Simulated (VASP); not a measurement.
# Gap, carriers and strain in GeW (Fm-3m), part 2 of 3

Wanted: where the band edges of GeW lie, how heavy the carriers are and how strain moves the gap. The cell is generated by rule, not measured, and may not be a known phase.

VASP 6.6.1, plane waves and PAW; the level of theory is named at each step.

So far. Step 3 (Bands on a dense mesh): At -29.1 GPa the cell is away from the equilibrium volume of this level: left free, it would shrink.

The structure was built from a prototype and need not be the compound's stable phase.

**4. Bands with spin-orbit coupling**

This step: LDA, spin-orbit coupling; plane waves and PAW (W, Ge_d); invented cell (VASP 6.6.1).

Spin-orbit coupling can split and shift the band edges, more so for heavy elements, so the bands are solved again with spinors.

File INCAR:

```
SYSTEM = GeW
PREC = Accurate
ENCUT = 410
EDIFF = 1E-06
NELM = 100
ISMEAR = 0
SIGMA = 0.02
LREAL = .FALSE.
ALGO = Normal
GGA = CA
LNONCOLLINEAR = .TRUE.
MAGMOM = 0 0 0 0 0 0
NBANDS = 32
GGA_COMPAT = .FALSE.
LASPH = .TRUE.
LSORBIT = .TRUE.
LMAXMIX = 4
LORBIT = 11
LWAVE = .FALSE.
LCHARG = .FALSE.
KPAR = 4
ISIF = 2
```

File POSCAR:

```
GeW
1.0
    0.0000000000      2.7600000000      2.7600000000
    2.7600000000      0.0000000000      2.7600000000
    2.7600000000      2.7600000000      0.0000000000
W Ge
1 1
Direct
    0.0000000000      0.0000000000      0.0000000000
    0.5000000000      0.5000000000      0.5000000000
```

File KPOINTS:

```
Automatic mesh
0
Gamma
8 8 8
0 0 0
```

File KPOINTS_OPT:

```
Line mode
16
Line-mode
Reciprocal
  0.00000000   0.00000000   0.00000000 GAMMA
  0.50000000   0.00000000   0.50000000 X

  0.50000000   0.00000000   0.50000000 X
  0.50000000   0.25000000   0.75000000 W

  0.50000000   0.25000000   0.75000000 W
  0.37500000   0.37500000   0.75000000 K

  0.37500000   0.37500000   0.75000000 K
  0.00000000   0.00000000   0.00000000 GAMMA

  0.00000000   0.00000000   0.00000000 GAMMA
  0.50000000   0.50000000   0.50000000 L

  0.50000000   0.50000000   0.50000000 L
  0.62500000   0.25000000   0.62500000 U

  0.62500000   0.25000000   0.62500000 U
  0.50000000   0.25000000   0.75000000 W

  0.50000000   0.25000000   0.75000000 W
  0.50000000   0.50000000   0.50000000 L

  0.50000000   0.50000000   0.50000000 L
  0.37500000   0.37500000   0.75000000 K

  0.62500000   0.25000000   0.62500000 U
  0.50000000   0.00000000   0.50000000 X
```

PAW data sets: W and Ge_d (LDA family, release 64).

On the command line:

```
> mpirun -np 4 vasp_ncl
```

The log of the run:

```text
[... set-up lines as in an earlier step ...]
 entering main loop
       N       E                     dE             d eps       ncg     rms          rms(c)
DAV:   1     0.147744258117E+03    0.14774E+03   -0.81929E+03  2400   0.237E+03
DAV:   2     0.783242655443E+01   -0.13991E+03   -0.13265E+03  1896   0.645E+02
DAV:   3    -0.170070378441E+02   -0.24839E+02   -0.24293E+02  2192   0.138E+02
DAV:   4    -0.181988876793E+02   -0.11918E+01   -0.11890E+01  2176   0.357E+01
DAV:   5    -0.182226099815E+02   -0.23722E-01   -0.23719E-01  2184   0.558E+00    0.124E+01
DAV:   6    -0.169198629388E+02    0.13027E+01   -0.35009E+00  2416   0.104E+01    0.252E+00
DAV:   7    -0.168843410893E+02    0.35522E-01   -0.27611E-01  2264   0.619E+00    0.250E+00
DAV:   8    -0.168705136191E+02    0.13827E-01   -0.39481E-02  2448   0.227E+00    0.820E-01
DAV:   9    -0.168699781658E+02    0.53545E-03   -0.18832E-03  2320   0.605E-01    0.181E-01
DAV:  10    -0.168696778259E+02    0.30034E-03   -0.15189E-03  2504   0.657E-01    0.135E-01
DAV:  11    -0.168696565831E+02    0.21243E-04   -0.65271E-05  2048   0.672E-02    0.228E-02
DAV:  12    -0.168696517344E+02    0.48487E-05   -0.14327E-05  2488   0.649E-02    0.796E-03
DAV:  13    -0.168696515793E+02    0.15505E-06   -0.69556E-07  1320   0.109E-02
   1 F= -.16869652E+02 E0= -.16868804E+02  d E =-.169453E-02  mag=    -0.0000     0.0000    -0.0000
 Start KPOINTS_OPT (optional k-point list driver)
k-point batch [1-29\160]
       N       E                     dE             ncg
DAV:   1    -0.329387408706E+03   -0.13247E+05     2384
DAV:   2    -0.432779495222E+04   -0.39984E+04     1928
DAV:   3    -0.503851223849E+04   -0.71072E+03     2176
DAV:   4    -0.507394887669E+04   -0.35437E+02     2112
DAV:   5    -0.507466509315E+04   -0.71622E+00     2200
DAV:   6    -0.507468270613E+04   -0.17613E-01     2096
DAV:   7    -0.507468336266E+04   -0.65653E-03     2232
DAV:   8    -0.507468339259E+04   -0.29928E-04     2080
DAV:   9    -0.507468339399E+04   -0.14014E-05     1688
DAV:  10    -0.507468339414E+04   -0.14916E-06     1184
[...]
k-point batch [146-160\160]
       N       E                     dE             ncg
DAV:   1     0.802659639525E+04   -0.97869E+04     1232
DAV:   2     0.598672536578E+04   -0.20399E+04     1040
DAV:   3     0.562364559814E+04   -0.36308E+03     1096
DAV:   4     0.560604113670E+04   -0.17604E+02     1128
DAV:   5     0.560567884230E+04   -0.36229E+00     1104
DAV:   6     0.560566998181E+04   -0.88605E-02     1144
DAV:   7     0.560566965725E+04   -0.32455E-03     1096
DAV:   8     0.560566964256E+04   -0.14691E-04     1104
DAV:   9     0.560566964191E+04   -0.65409E-06      840
```

Run time: 86 s. Hardware: 4 MPI ranks of AMD EPYC 7R43, shared host; peak memory 0.94 GiB.

OUTCAR, selected parts (step 4):

```text
The static configuration has the point symmetry O_h .

 Found     29 irreducible k-points:

   k-points           NKPTS =     29   k-points in BZ     NKDIM =     29   number of bands    NBANDS=     32

   NELECT =      20.0000    total number of electrons

 E-fermi :   5.0850

 k-point     1 :       0.0000    0.0000    0.0000
  band No.  band energies     occupation
    ...
     18       4.1834      1.00000
     19       4.5287      1.00000
     20       4.5287      1.00000
     21       4.5287      1.00000
     22       4.5287      1.00000
     23       6.7578      0.00000
     24       6.7578      0.00000
     25       7.3116      0.00000
     26       7.3116      0.00000
     27       7.3116      0.00000
    ...

 k-point     2 :       0.1250    0.0000    0.0000
  band No.  band energies     occupation
    ...
     18       3.8772      1.00000
     19       4.2101      1.00000
     20       4.2101      1.00000
     21       4.3985      1.00000
     22       4.3985      1.00000
     23       6.2626      0.00000
     24       6.2626      0.00000
     25       7.8191      0.00000
     26       7.8191      0.00000
     27       8.0801      0.00000
    ...

  Total       -7.4013761     -7.4013761     -7.4013761      0.0000000     -0.0000000      0.0000000
  in kB     -282.0108472   -282.0108472   -282.0108472      0.0000000     -0.0000000      0.0000000
  external PRESSURE =    -282.0108472 kB  Pullay stress =       0.0000000 kB

 POSITION                                       TOTAL-FORCE (eV/Angst)
 -----------------------------------------------------------------------------------
      0.00000      0.00000      0.00000         0.000000      0.000000      0.000000
      2.76000      2.76000      2.76000        -0.000000     -0.000000     -0.000000
 -----------------------------------------------------------------------------------
    total drift:                                0.000000      0.000000      0.000000

  FREE ENERGIE OF THE ION-ELECTRON SYSTEM (eV)
  ---------------------------------------------------
  free  energy   TOTEN  =       -16.8696515793 eV

  energy  without entropy=      -16.8679570461  energy(sigma->0) =      -16.86880431

 Spin-Orbit-Coupling matrix elements
 Ion:    1  E_soc:     -0.4106189
 Ion:    2  E_soc:     -0.0248429

 total charge
# of ion       s       p       d       tot
------------------------------------------
    1        0.479   0.329   3.869   4.676
    2        1.123   1.210  10.031  12.364
--------------------------------------------------
tot          1.602   1.539  13.900  17.040

 magnetization (x)
# of ion       s       p       d       tot
------------------------------------------
    1        0.000   0.000   0.000   0.000
    2        0.000   0.000   0.000   0.000
--------------------------------------------------
tot          0.000   0.000   0.000   0.000

 magnetization (y)
# of ion       s       p       d       tot
------------------------------------------
    1        0.000   0.000   0.000   0.000
    2       -0.000   0.000   0.000   0.000
--------------------------------------------------
tot         -0.000   0.000   0.000   0.000

 magnetization (z)
# of ion       s       p       d       tot
------------------------------------------
    1        0.000   0.000   0.000   0.000
    2        0.000   0.000   0.000   0.000
--------------------------------------------------
tot          0.000   0.000   0.000   0.000

[... 7 parts as in an earlier step ...]

[... 5 further parts left out ...]
```

LASPH is on here and off in scalar runs of this session, so a comparison with those holds both changes.

This step gave:

| Item | Value |
| --- | --- |
| SCF cycles | 13 |
| bands | 32 |
| irreducible k-points | 29 |
| free energy (TOTEN) | -16.87 eV |
| energy at zero smearing | -16.87 eV |
| Fermi energy | 5.085 eV |
| pressure | -28.20 GPa |

The spin moment in the PAW sphere vanishes on all atoms.

On-site spin-orbit energy by atom:

| atom | on-site spin-orbit energy (eV) |
| --- | --- |
| W1 | -0.411 |
| Ge2 | -0.025 |

Electronic bands along the path, in eV, zero at the Fermi level; # counts the bands kept:

```csv
point,#7,#8,#9,#10,#11,#12,#13,#14
Γ,-0.90,-0.90,-0.56,-0.56,-0.56,-0.56,1.67,1.67
0.53 of the way,-1.31,-1.31,-1.00,-1.00,-0.28,-0.28,1.92,1.92
X,-0.55,-0.55,-0.08,-0.08,-0.03,-0.03,0.46,0.46
0.53 of the way,-2.46,-2.46,0.15,0.15,0.39,0.39,0.62,0.62
W,-3.15,-3.15,0.30,0.30,0.54,0.54,0.86,0.86
0.53 of the way,-2.52,-2.52,-0.27,-0.27,0.47,0.47,1.08,1.08
K,-2.11,-2.11,-0.73,-0.73,0.42,0.42,1.20,1.20
0.47 of the way,-2.50,-2.50,-0.51,-0.51,0.23,0.23,1.22,1.22
Γ,-0.90,-0.90,-0.56,-0.56,-0.56,-0.56,1.67,1.67
0.53 of the way,-2.19,-2.19,-0.47,-0.47,-0.32,-0.32,0.64,0.64
L,-2.88,-2.88,0.16,0.16,0.37,0.37,0.93,0.93
0.53 of the way,-2.65,-2.65,-0.04,-0.04,0.29,0.29,0.79,0.79
U,-2.11,-2.11,-0.73,-0.73,0.42,0.42,1.20,1.20
0.53 of the way,-2.61,-2.61,-0.17,-0.17,0.49,0.49,1.04,1.04
W,-3.15,-3.15,0.30,0.30,0.54,0.54,0.86,0.86
0.47 of the way,-2.65,-2.65,-0.01,-0.01,0.28,0.28,0.75,0.75
L,-2.88,-2.88,0.16,0.16,0.37,0.37,0.93,0.93
0.47 of the way,-2.71,-2.71,0.02,0.02,0.30,0.30,0.79,0.79
K,-2.11,-2.11,-0.73,-0.73,0.42,0.42,1.20,1.20
jump to U,-2.11,-2.11,-0.73,-0.73,0.42,0.42,1.20,1.20
0.47 of the way,-1.42,-1.42,-0.84,-0.84,0.52,0.52,0.94,0.94
X,-0.55,-0.55,-0.08,-0.08,-0.03,-0.03,0.46,0.46
```

Of the projections kept (W, Ge), the largest for each band there; the rest of the weight can lie on other orbitals:

```csv
point,#7,#8,#9,#10,#11,#12,#13,#14
Γ,W 0.96,W 0.96,W 0.94,W 0.94,W 0.94,W 0.94,Ge 0.84,Ge 0.84
X,Ge 0.70,Ge 0.70,Ge 0.73,Ge 0.73,W 0.95,W 0.95,W 0.98,W 0.98
W,W 0.63,W 0.63,W 0.90,W 0.90,W 0.93,W 0.93,W 0.84,W 0.84
K,W 0.70,W 0.70,W 0.88,W 0.88,W 0.98,W 0.98,W 0.92,W 0.92
Γ,W 0.96,W 0.96,W 0.94,W 0.94,W 0.94,W 0.94,Ge 0.84,Ge 0.84
L,W 0.73,W 0.73,W 0.99,W 0.99,W 0.98,W 0.98,W 0.97,W 0.97
```

**5. Orbitals for bands with HSE06, ENCUT 410**

This step: PBE; plane waves and PAW (W, Ge_d); invented cell (VASP 6.6.1).

The hybrid starts from PBE orbitals, which saves many expensive cycles.

File INCAR:

```
SYSTEM = GeW
PREC = Accurate
ENCUT = 410
EDIFF = 1E-05
NELM = 100
ISMEAR = 0
SIGMA = 0.02
LREAL = .FALSE.
ALGO = Normal
GGA = PE
NBANDS = 16
LORBIT = 11
LWAVE = .TRUE.
LCHARG = .FALSE.
KPAR = 4
```

POSCAR is that of step 4.

File KPOINTS:

```
Automatic mesh
0
Gamma
4 4 4
0 0 0
```

On the command line:

```
> mpirun -np 4 vasp_std
```

The log of the run:

```text
[banner, memory and clock lines left out]
running    4 mpi-ranks, on    1 nodes
 distrk:  each k-point on    1 cores,    4 groups
 distr:  one band on    1 cores,    1 groups

 POSCAR found type information on POSCAR W Ge
 POSCAR found :  2 types and       2 ions
|                                                                             |
|               ----> ADVICE to this user running VASP <----                  |
|                                                                             |
|     You enforced a specific xc type in the INCAR file but a different       |
|     [... a line on the potential file left out ...]
|     I HOPE YOU KNOW WHAT YOU ARE DOING!                                     |
|                                                                             |

 LDA part: xc-table for (Slater+PW92), standard interpolation
 POSCAR, INCAR and KPOINTS ok, starting setup
 FFT: planning ... GRIDC
 FFT: planning ... GRID_SOFT
 FFT: planning ... GRID
 WAVECAR not read
 entering main loop
       N       E                     dE             d eps       ncg     rms          rms(c)
DAV:   1     0.941181556056E+02    0.94118E+02   -0.91491E+03   280   0.222E+03
DAV:   2    -0.438853023535E+01   -0.98507E+02   -0.95614E+02   304   0.417E+02
DAV:   3    -0.160824269429E+02   -0.11694E+02   -0.11460E+02   288   0.980E+01
DAV:   4    -0.163401471144E+02   -0.25772E+00   -0.25769E+00   304   0.154E+01
DAV:   5    -0.163440332967E+02   -0.38862E-02   -0.38862E-02   312   0.207E+00    0.110E+01
DAV:   6    -0.150943755302E+02    0.12497E+01   -0.53692E+00   328   0.103E+01    0.233E+00
DAV:   7    -0.150691494960E+02    0.25226E-01   -0.15553E-01   312   0.468E+00    0.158E+00
DAV:   8    -0.150603023904E+02    0.88471E-02   -0.34061E-02   336   0.237E+00    0.143E-01
DAV:   9    -0.150596308207E+02    0.67157E-03   -0.32866E-03   312   0.100E+00    0.902E-02
DAV:  10    -0.150596520056E+02   -0.21185E-04   -0.30034E-04   328   0.206E-01    0.230E-02
DAV:  11    -0.150596458135E+02    0.61921E-05   -0.46783E-05   264   0.104E-01
   1 F= -.15059646E+02 E0= -.15058611E+02  d E =-.206947E-02
 writing wavefunctions
```

It took 3.2 s on 4 MPI ranks; peak memory 0.47 GiB.

OUTCAR, selected parts (step 5):

```text
   k-points           NKPTS =      8   k-points in BZ     NKDIM =      8   number of bands    NBANDS=     16

   NELECT =      20.0000    total number of electrons

 E-fermi :   5.1401

 k-point     1 :       0.0000    0.0000    0.0000
  band No.  band energies     occupation
    ...
      7       4.1805      2.00000
      8       4.1805      2.00000
      9       4.1805      2.00000
     10       4.6157      2.00000
     11       4.6157      2.00000
     12       7.4877      0.00000
     13       7.4877      0.00000
     14       7.4877      0.00000
     15      10.4519      0.00000
     16      13.8570      0.00000

  Total       -6.1154585     -6.1154585     -6.1154585      0.0000000     -0.0000000     -0.0000000
  in kB     -233.0141877   -233.0141877   -233.0141877      0.0000000     -0.0000000     -0.0000000
  external PRESSURE =    -233.0141877 kB  Pullay stress =       0.0000000 kB

  FREE ENERGIE OF THE ION-ELECTRON SYSTEM (eV)
  ---------------------------------------------------
  free  energy   TOTEN  =       -15.0596458135 eV

  energy  without entropy=      -15.0575763473  energy(sigma->0) =      -15.05861108

[... 7 parts as in an earlier step ...]

[... 10 further parts left out ...]
```

The PAW data sets were made with LDA, a small mismatch for this functional.

This step gave:

```yaml
scf_cycles: 11
bands: 16
irreducible_k_points: 8
free_energy_toten: -15.06 eV
energy_at_zero_smearing: -15.06 eV
fermi_energy: 5.140 eV
pressure: -23.30 GPa
```

**6. Bands with HSE06, ENCUT 410**

This step: HSE06; plane waves and PAW (W, Ge_d); invented cell (VASP 6.6.1).

A quarter of screened exact exchange corrects much of the semilocal gap error; its cost forces a coarser mesh.

File INCAR:

```
SYSTEM = GeW
PREC = Accurate
ENCUT = 410
EDIFF = 1E-06
NELM = 100
ISMEAR = 0
SIGMA = 0.02
LREAL = .FALSE.
ALGO = Normal
LHFCALC = .TRUE.
AEXX = 0.25
GGA = PE
HFSCREEN = 0.2
LASPH = .TRUE.
NBANDS = 16
PRECFOCK = Fast
LORBIT = 11
LWAVE = .FALSE.
LCHARG = .FALSE.
KPAR = 4
ISIF = 2
```

POSCAR is that of step 5.

KPOINTS is that of step 5.

KPOINTS_OPT: that of step 4 with these lines changed.

```diff
@@ -1,3 +1,3 @@
 Line mode
-16
+8
 Line-mode
```

The run starts from files that an earlier step left in the folder.

On the command line:

```
> mpirun -np 4 vasp_std
```

The log of the run:

```text
[banner, memory and clock lines left out]
running    4 mpi-ranks, on    1 nodes
[...]
[... a notice as in an earlier step ...]

 LDA part: xc-table for (Slater+PW92), standard interpolation
 found WAVECAR, reading the header
 POSCAR, INCAR and KPOINTS ok, starting setup
[...]
reading WAVECAR
 the WAVECAR file was read successfully
 initial charge from wavefunction
 entering main loop
       N       E                     dE             d eps       ncg     rms          rms(c)
DAV:   1    -0.175352482335E+02   -0.17535E+02   -0.98807E-01   312   0.148E+01    0.361E+00
DAV:   2    -0.175253434940E+02    0.99047E-02   -0.40633E-02   352   0.246E+00    0.199E+00
DAV:   3    -0.175247555651E+02    0.58793E-03   -0.89542E-03   328   0.985E-01    0.114E+00
DAV:   4    -0.175241081115E+02    0.64745E-03   -0.46992E-04   264   0.213E-01    0.703E-01
[...]
DAV:   8    -0.175238552345E+02    0.42233E-05   -0.42481E-06   280   0.173E-02    0.821E-02
DAV:   9    -0.175238536971E+02    0.15374E-05   -0.66703E-07   152   0.668E-03    0.486E-02
DAV:  10    -0.175238534485E+02    0.24862E-06   -0.32309E-07   144   0.430E-03
   1 F= -.17523853E+02 E0= -.17522819E+02  d E =-.206938E-02
 Start KPOINTS_OPT (optional k-point list driver)
k-point batch [1-8\80]
       N       E                     dE             ncg
DAV:   1    -0.540114837787E+03   -0.30650E+04      272
DAV:   2    -0.155298910356E+04   -0.10129E+04      288
DAV:   3    -0.167768910160E+04   -0.12470E+03      288
DAV:   4    -0.168263464591E+04   -0.49455E+01      312
DAV:   5    -0.168271560537E+04   -0.80959E-01      336
DAV:   6    -0.168271751704E+04   -0.19117E-02      320
DAV:   7    -0.168271758561E+04   -0.68563E-04      320
DAV:   8    -0.168271758811E+04   -0.25069E-05      296
DAV:   9    -0.168271758821E+04   -0.96044E-07      208
k-point batch [9-16\80]
|                     _     ____    _    _    _____     _                     |
|                    | |   |  _ \  | |  | |  / ____|   | |                    |
|                    | |   | |_) | | |  | | | |  __    | |                    |
|                    |_|   |  _ <  | |  | | | | |_ |   |_|                    |
|                     _    | |_) | | |__| | | |__| |    _                     |
|                    (_)   |____/   \____/   \_____|   (_)                    |
|                                                                             |
|                                                                             |
|     internal error in CHECK_GEN_LAYOUT: G-vectors changed at ik:12 old:     |
|     786 new: 783                                                            |
|                                                                             |
|     If you are not a developer, you should not encounter this problem.      |
|     Please submit a bug report.                                             |
|                                                                             |

|                     _     ____    _    _    _____     _                     |
|                    | |   |  _ \  | |  | |  / ____|   | |                    |
|                    | |   | |_) | | |  | | | |  __    | |                    |
|                    |_|   |  _ <  | |  | | | | |_ |   |_|                    |
|                     _    | |_) | | |__| | | |__| |    _                     |
|                    (_)   |____/   \____/   \_____|   (_)                    |
|                                                                             |
|                                                                             |
|     internal error in CHECK_GEN_LAYOUT: G-vectors changed at ik:12 old:     |
|     786 new: 783                                                            |
|                                                                             |
|     If you are not a developer, you should not encounter this problem.      |
|     Please submit a bug report.                                             |
|                                                                             |

|                     _     ____    _    _    _____     _                     |
|                    | |   |  _ \  | |  | |  / ____|   | |                    |
|                    | |   | |_) | | |  | | | |  __    | |                    |
|                    |_|   |  _ <  | |  | | | | |_ |   |_|                    |
|                     _    | |_) | | |__| | | |__| |    _                     |
|                    (_)   |____/   \____/   \_____|   (_)                    |
|                                                                             |
|                                                                             |
|     internal error in CHECK_GEN_LAYOUT: G-vectors changed at ik:12 old:     |
|     786 new: 783                                                            |
|                                                                             |
|     If you are not a developer, you should not encounter this problem.      |
|     Please submit a bug report.                                             |
|                                                                             |

|                     _     ____    _    _    _____     _                     |
|                    | |   |  _ \  | |  | |  / ____|   | |                    |
|                    | |   | |_) | | |  | | | |  __    | |                    |
|                    |_|   |  _ <  | |  | | | | |_ |   |_|                    |
|                     _    | |_) | | |__| | | |__| |    _                     |
|                    (_)   |____/   \____/   \_____|   (_)                    |
|                                                                             |
|                                                                             |
|     internal error in CHECK_GEN_LAYOUT: G-vectors changed at ik:12 old:     |
|     786 new: 783                                                            |
|                                                                             |
|     If you are not a developer, you should not encounter this problem.      |
|     Please submit a bug report.                                             |
|                                                                             |

1
1
1
1
```

Wall time 82 s (4 MPI ranks).

The run ended with an error.

VASP's message: “internal error in CHECK_GEN_LAYOUT: G-vectors changed at ik:12 old: 786 new: 783”. No number of this run is used.

(Part 2 of 3 ends here.)

[Lines on the potential files, build, host, timing and source positions are cut from VASP's logs without a mark.]

[Logs are printed without paths, hosts, clocks, repeated set-up lines and the standing remarks that a program may print on its own settings, such as how far it seeks lower states.]

[Hosts, paths, dates, database ids (printed as entryN), source tags and the programs' standing remarks are cut or masked in the printed files.]

[In band tables of VASP the shares of atoms and orbitals are scaled to a sum of 1 inside the atoms' spheres.]
